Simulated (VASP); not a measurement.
All values below come from optB86b-vdW, VASP's PBE PAW potentials (set 64) (plane waves; VASP).

The input files of a VASP run:

File KPOINTS:
```
kpoints
0
Gamma
 9 9 9
0 0 0
```

POSCAR:
```
Mg2Sn
4.7812780
  0.0000000000   0.7071068379   0.7071068379
  0.7071068379   0.0000000000   0.7071068379
  0.7071068379   0.7071068379   0.0000000000
Mg Sn
2 1
Direct
  0.2500000000   0.2500000000   0.2500000000
  0.7500000000   0.7500000000   0.7500000000
  1.0000000000   0.0000000000   1.0000000000
```

INCAR:
```
! general
SYSTEM   = Mg2Sn
PREC     = Accurate
ENCUT    = 520   ! plane-wave cut-off (eV)
LREAL    = F
LASPH    = T   ! aspherical one-centre terms

! electronic loop
EDIFF    = 1E-7
NELM     = 100
ALGO     = Normal   ! blocked Davidson
LMAXMIX  = 4

! smearing
ISMEAR   = -5   ! tetrahedra, Bloechl

! functional
GGA      = MK
LUSE_VDW = T
AGGAC    = 0.0
PARAM1   = 0.1234
PARAM2   = 1.0

! ions
ISIF     = 2   ! forces and stress, cell fixed

! output
LWAVE    = F
LCHARG   = T
LORBIT   = 11   ! lm-projected
NEDOS    = 601

! other
LEFG     = T
```

POTCAR, in this order: Mg Sn_d (PBE.64 set). Program: vasp_std.

The resulting files:

File OSZICAR:
```
       N       E                     dE             d eps       ncg     rms          rms(c)
DAV:   1     0.945022741093E+02    0.94502E+02   -0.85548E+03   910   0.144E+03
DAV:   2     0.504684783235E+01   -0.89455E+02   -0.87768E+02   925   0.313E+02
DAV:   3    -0.167612026196E+01   -0.67230E+01   -0.66649E+01  1208   0.840E+01
DAV:   4    -0.184181295330E+01   -0.16569E+00   -0.16566E+00  1044   0.143E+01
DAV:   5    -0.184790675272E+01   -0.60938E-02   -0.60937E-02  1301   0.254E+00    0.325E+00
DAV:   6    -0.159816012376E+01    0.24975E+00   -0.30982E-01  1080   0.252E+00    0.181E+00
DAV:   7    -0.153968100194E+01    0.58479E-01   -0.24477E-01  1090   0.332E+00    0.478E-01
DAV:   8    -0.154255538858E+01   -0.28744E-02   -0.14792E-02  1093   0.170E+00    0.178E-01
DAV:   9    -0.154289014676E+01   -0.33476E-03   -0.97769E-04  1085   0.456E-01    0.262E-02
DAV:  10    -0.154290371059E+01   -0.13564E-04   -0.55168E-05  1127   0.579E-02    0.956E-03
DAV:  11    -0.154291205200E+01   -0.83414E-05   -0.14476E-05  1035   0.287E-02    0.304E-03
DAV:  12    -0.154291226043E+01   -0.20842E-06   -0.64305E-07  1193   0.122E-02    0.106E-03
DAV:  13    -0.154291221831E+01    0.42116E-07   -0.15243E-07   920   0.563E-03
   1 F= -.15429122E+01 E0= -.15429122E+01  d E =0.000000E+00
```

### OUTCAR
```
------------------------ aborting loop because EDIFF is reached ----------------------------------------
  FORCE on cell =-STRESS in cart. coord.  units (eV):
  Direction    XX          YY          ZZ          XY          YZ          ZX
  --------------------------------------------------------------------------------------
  Total       -0.0298977     -0.0298977     -0.0298977      0.0000000      0.0000000      0.0000000
  in kB       -0.6197720     -0.6197720     -0.6197720      0.0000000      0.0000000      0.0000000
  external PRESSURE =      -0.6197720 kB  Pullay stress =       0.0000000 kB
  volume of cell :       77.29
      direct lattice vectors                 reciprocal lattice vectors
     0.000000000  3.380874368  3.380874368    -0.147890736  0.147890736  0.147890736
     3.380874368  0.000000000  3.380874368     0.147890736 -0.147890736  0.147890736
     3.380874368  3.380874368  0.000000000     0.147890736  0.147890736 -0.147890736
  FREE ENERGIE OF THE ION-ELECTRON SYSTEM (eV)
  ---------------------------------------------------
  free  energy   TOTEN  =        -1.5429122183 eV

  energy  without entropy=       -1.5429122183  energy(sigma->0) =       -1.54291222

 total charge

# of ion       s       p       d       tot
------------------------------------------
    1        0.180   0.126   0.018   0.324
    2        0.180   0.126   0.018   0.324
    3        1.127   1.447   9.922  12.497
--------------------------------------------------
tot          1.488   1.698   9.959  13.145

 Electric field gradients after diagonalization (V/A^2)
 (convention: |V_zz| > |V_xx| > |V_yy|)
----------------------------------------------------------------------
 ion       V_xx      V_yy      V_zz     asymmetry (V_yy - V_xx)/ V_zz
----------------------------------------------------------------------
   1      -0.000    -0.000     0.000       0.000
   2      -0.000    -0.000     0.000       0.000
   3      -0.002    -0.002     0.004       0.000
```
(Selected blocks of OUTCAR.)

For a metal the tetrahedron method with Blöchl corrections gives inexact stress and forces.

The compound is Mg2Sn in the antifluorite structure. It was relaxed first.
